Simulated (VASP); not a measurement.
# CrAs2 (Fm-3m) in VASP: single point with PBE

Aim: the single point of CrAs2 with PBE.

All numbers are computed with VASP 6.6.1; they aren't measurements. Logs are shortened: lines on timing, memory, paths and dates and some standing lists are left out, and cuts for length are marked.

## Step 1: The cell of the first run

The structure is cubic, space group Fm-3m (No. 225). The conventional cell has a = 5.922 Å, b = 5.922 Å, c = 5.922 Å, α = 90.00°, β = 90.00°, γ = 90.00°. Within 3.4 Å of Cr (site symmetry m-3m) lie 8 As at 2.56 Å. Within 3.4 Å of As (site symmetry -43m) lie 4 Cr at 2.56 Å and 6 As at 2.96 Å.

## Step 2: Single point, PBE, collinear spin, ferromagnetic start

Contents of INCAR:

```
PREC     = Accurate       # precision mode
ENCUT    = 500            # plane-wave cutoff, eV
EDIFF    = 1E-6           # SCF threshold, eV
ISMEAR   = -1             # smearing method
SIGMA    = 0.1            # smearing width, eV
LREAL    = F              # projectors in reciprocal space
LASPH    = T              # aspherical terms in the spheres
NELM     = 200            # most SCF steps
ALGO     = Normal         # electronic algorithm
ISIF     = 2              # what is computed and relaxed
LWAVE    = F              # write WAVECAR
LCHARG   = F              # write CHGCAR
ISPIN    = 2              # spin polarisation
MAGMOM   = 1 0 0          # initial moments
LORBIT   = 11             # projections on sites
LMAXMIX  = 4              # l up to which the mixer works
GGA      = PE             # functional
NBANDS   = 22             # bands
GGA_COMPAT= F
```

Contents of KPOINTS:

```
regular mesh
0
Gamma
  5 5 5
```

Contents of POSCAR:

```
CrAs2
1.0
   -2.9609710000      0.0000000000      2.9609710000
    0.0000000000      2.9609710000      2.9609710000
   -2.9609710000      2.9609710000      0.0000000000
Cr As
1 2
Direct
    0.0000000000      0.0000000000      0.0000000000
    0.2500000000      0.2500000000      0.2500000000
    0.7500000000      0.7500000000      0.7500000000
```

Potentials or basis: VASP PAW PBE potentials, release 64 (Cr_pv, As).

On the command line:

```bash
$ cat potpaw_PBE.64/Cr_pv/POTCAR potpaw_PBE.64/As/POTCAR > POTCAR
$ mpirun -np 1 vasp_std > vasp.out
```

OUTCAR:

```text
PREC = Accurate
   ENCUT = 500
   EDIFF = 1E-6
   ISMEAR = -1
   LREAL = F
   LASPH = T
   NELM = 200
   ISIF = 2
   ISPIN = 2
   LORBIT = 11
   GGA = PE

 ion  position               nearest neighbor table
   1  0.000  0.000  0.000-   3 2.56   3 2.56   3 2.56   2 2.56   3 2.56   2 2.56   2 2.56   2 2.56

   2  0.250  0.250  0.250-   1 2.56   1 2.56   1 2.56   1 2.56
   3  0.750  0.750  0.750-   1 2.56   1 2.56   1 2.56   1 2.56

  LATTYP: Found a face centered cubic cell.
 ALAT       =     5.9219420000

  Lattice vectors:

 A1 = (  -2.9609710000,   0.0000000000,   2.9609710000)
 A2 = (   0.0000000000,   2.9609710000,   2.9609710000)
 A3 = (  -2.9609710000,   2.9609710000,   0.0000000000)

Analysis of symmetry for initial positions (statically):
=====================================================================
 Subroutine PRICEL returns:
 Original cell was already a primitive cell.

 Routine SETGRP: Setting up the symmetry group for a
 face centered cubic supercell.

 Subroutine GETGRP returns: Found 48 space group operations
 (whereof 48 operations were pure point group operations)
 out of a pool of 48 trial point group operations.

The static configuration has the point symmetry O_h .

Analysis of symmetry for dynamics (positions and initial velocities):
=====================================================================
 Subroutine PRICEL returns:
 Original cell was already a primitive cell.

 Routine SETGRP: Setting up the symmetry group for a
 face centered cubic supercell.

 Subroutine GETGRP returns: Found 48 space group operations
 (whereof 48 operations were pure point group operations)
 out of a pool of 48 trial point group operations.

The dynamic configuration has the point symmetry O_h .

Analysis of structural, dynamic, and magnetic symmetry:
=====================================================================
 Subroutine PRICEL returns:
 Original cell was already a primitive cell.

 Routine SETGRP: Setting up the symmetry group for a
 face centered cubic supercell.

 Subroutine GETGRP returns: Found 48 space group operations
 (whereof 48 operations were pure point group operations)
 out of a pool of 48 trial point group operations.

The overall configuration has the point symmetry O_h .

 Subroutine INISYM returns: Found 48 space group operations
 (whereof 48 operations are pure point group operations),
 and found     1 'primitive' translations

----------------------------------------------------------------------------------------

                                     Primitive cell
[... 103 lines left out ...]
   GGA     = PE    functional components
   LHFCALC =     F    Hartree Fock is set to
   AEXX    =    0.0000 exact exchange contribution
   IVDW    =     0    specifies the selected vdW correction
   LEPSILON=     F    determine dielectric tensor
   LRPA    =     F    only Hartree local field effects (RPA)
 spin polarized calculation
  energy-cutoff  :      500.00
  volume of cell :       51.92
 maximum number of plane-waves:      1363
   NGX = 15   NGY = 15   NGZ = 15

 number of electron      21.9999990 magnetization       2.2507518

 Free energy of the ion-electron system (eV)
  ---------------------------------------------------
  ext. energy  EPLUGINS =         0.00000000
  ---------------------------------------------------
  free energy    TOTEN  =       -18.63260658 eV

  energy without entropy =      -18.56966122  energy(sigma->0) =      -18.60113390

 E-fermi :   6.8567     XC(G=0): -10.9959

 val. band max:        6.7324014126   @ k =   0.4000   0.4000   0.0000
 cond. band min:       7.0407952286   @ k =   0.2000   0.2000   0.0000
 fundamental gap:      0.3083938160
 Fermi energy:         6.8566551014

 spin component 1

 k-point     1 :       0.0000    0.0000    0.0000
  band No.  band energies     occupation
      1     -36.7567      1.00000
      2     -36.7567      1.00000
      3     -36.7567      1.00000
      4      -7.1184      1.00000
      5      -0.1967      1.00000
      6       2.5164      1.00000
[... 239 lines left out ...]
     21      17.8035      0.00000
     22      18.7293      0.00000
 Fermi energy:         6.8566551014

 spin component 2

 k-point     1 :       0.0000    0.0000    0.0000
  band No.  band energies     occupation
      1     -34.5936      1.00000
      2     -34.5936      1.00000
      3     -34.5936      1.00000
      4      -7.0800      1.00000
      5      -0.2917      1.00000
      6       2.9085      1.00000
[... 239 lines left out ...]
     21      18.2024      0.00000
     22      19.0071      0.00000

------------------------ aborting loop because EDIFF is reached ----------------------------------------

  FORCE on cell =-STRESS in cart. coord.  units (eV):
  Direction    XX          YY          ZZ          XY          YZ          ZX
  --------------------------------------------------------------------------------------
  -------------------------------------------------------------------------------------
  Total        1.2329045      1.2329045      1.2329045      0.0000000      0.0000000     -0.0000000
  in kB       38.0458726     38.0458726     38.0458726      0.0000000      0.0000000     -0.0000000
  external PRESSURE =      38.0458726 kB  Pullay stress =       0.0000000 kB

 VOLUME and BASIS-vectors are now :
 -----------------------------------------------------------------------------
  energy-cutoff  :      500.00
  volume of cell :       51.92
      direct lattice vectors                 reciprocal lattice vectors
    -2.960971000  0.000000000  2.960971000    -0.168863525 -0.168863525  0.168863525
     0.000000000  2.960971000  2.960971000     0.168863525  0.168863525  0.168863525
    -2.960971000  2.960971000  0.000000000    -0.168863525  0.168863525 -0.168863525

 POSITION                                       TOTAL-FORCE (eV/Angst)
 -----------------------------------------------------------------------------------
      0.00000      0.00000      0.00000         0.000000     -0.000000      0.000000
     -1.48049      1.48049      1.48049        -0.000000      0.000000      0.000000
     -4.44146      4.44146      4.44146         0.000000     -0.000000     -0.000000
 -----------------------------------------------------------------------------------
    total drift:                                0.000000      0.000000      0.000000

  FREE ENERGIE OF THE ION-ELECTRON SYSTEM (eV)
  ---------------------------------------------------
  free  energy   TOTEN  =       -18.6326065797 eV

  energy  without entropy=      -18.5696612198  energy(sigma->0) =      -18.60113390

 total charge

# of ion       s       p       d       tot
------------------------------------------
    1        0.303   6.280   4.252  10.835
    2        1.263   1.425   0.064   2.751
    3        1.263   1.425   0.064   2.751
--------------------------------------------------
tot          2.828   9.129   4.380  16.337

 magnetization (x)

# of ion       s       p       d       tot
------------------------------------------
    1        0.037   0.041   2.129   2.207
    2       -0.003  -0.061   0.009  -0.055
    3       -0.003  -0.061   0.009  -0.055
--------------------------------------------------
tot          0.032  -0.080   2.146   2.097
```

OSZICAR:

```text
N       E                     dE             d eps       ncg     rms          rms(c)
DAV:   1     0.152144973098E+03    0.15214E+03   -0.10403E+04   888   0.898E+02
DAV:   2    -0.129061028257E+02   -0.16505E+03   -0.15876E+03   960   0.256E+02
DAV:   3    -0.200452736788E+02   -0.71392E+01   -0.69382E+01  1080   0.552E+01
DAV:   4    -0.201251448495E+02   -0.79871E-01   -0.79787E-01  1028   0.594E+00
DAV:   5    -0.201258040067E+02   -0.65916E-03   -0.65909E-03  1082   0.557E-01    0.148E+01
DAV:   6    -0.285124288430E+02   -0.83866E+01   -0.10123E+02  1032   0.535E+01    0.324E+01
DAV:   7    -0.182874876243E+02    0.10225E+02   -0.49301E+01   976   0.496E+01    0.514E+00
DAV:   8    -0.185381352898E+02   -0.25065E+00   -0.98440E-01   964   0.485E+00    0.307E+00
DAV:   9    -0.186035814379E+02   -0.65446E-01   -0.60963E-01  1028   0.370E+00    0.126E+00
DAV:  10    -0.186304933481E+02   -0.26912E-01   -0.37284E-02   982   0.124E+00    0.475E-01
DAV:  11    -0.186322653746E+02   -0.17720E-02   -0.33515E-03  1012   0.391E-01    0.146E-01
DAV:  12    -0.186325061622E+02   -0.24079E-03   -0.39970E-04   984   0.105E-01    0.669E-02
DAV:  13    -0.186325687803E+02   -0.62618E-04   -0.20355E-04   982   0.650E-02    0.479E-02
DAV:  14    -0.186325949988E+02   -0.26218E-04   -0.20139E-05   994   0.296E-02    0.275E-02
DAV:  15    -0.186326058798E+02   -0.10881E-04   -0.35155E-05   952   0.330E-02    0.792E-03
DAV:  16    -0.186326065797E+02   -0.69989E-06   -0.21495E-06   970   0.839E-03
   1 F= -.18632607E+02 E0= -.18601134E+02  d E =-.629454E-01  mag=     2.2495
```

It took 54 s on 1 thread of Intel Xeon (Emerald Rapids), shared host; peak memory 0.2 GiB.

What came out:

```
Free energy                                           : -18.6326 eV
Pressure                                              : 3.8 GPa
Net moment                                            : 2.25 μB per cell
Site moments                                          : Cr +2.21; As -0.06 μB
Valence electrons inside the program's atomic spheres : Cr 10.84; As 2.75
```

Levels at points of the mesh, in eV from the Fermi level:
Spin up:
| k point | band 10 | band 11 | band 12 | band 13 | band 14 | band 15 |
| --- | --- | --- | --- | --- | --- | --- |
| (0.00, 0.00, 0.00) | -1.44 | 1.98 | 1.98 | 1.98 | 2.59 | 2.59 |
Spin down:
| k point | band 7 | band 8 | band 9 | band 10 | band 11 | band 12 | band 13 | band 14 |
| --- | --- | --- | --- | --- | --- | --- | --- | --- |
| (0.00, 0.00, 0.00) | -3.95 | -3.95 | 0.82 | 0.82 | 2.06 | 2.06 | 2.06 | 3.74 |

Caveat: the k points lie up to 0.37 Å⁻¹ apart; an empty level that is flat over the whole mesh can mark a ghost state of the potentials, or a narrow d or f band; a cell with one magnetic atom can't hold antiferromagnetic order, which such compounds often take.
